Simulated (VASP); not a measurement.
Take NaBr (rock salt), against free atoms with fixed spin (no search for their lowest orbital filling) and no zero-point term, in VASP with PAW potentials, and its cohesive energy.

Problem. One run gives 3.01 eV/atom. Which level is it?
A. r2SCAN
B. PBE
C. LDA

Solution. A, r2SCAN.  The others give 3.20 (LDA), 2.81 (PBE).

Only levels that ran to the end are used. Left out are those held back, those with too coarse a band path, GW runs whose mesh misses a band edge, hybrids' fits of cells that aren't cubic and levels without matching references; a question may draw on a part of the rest.
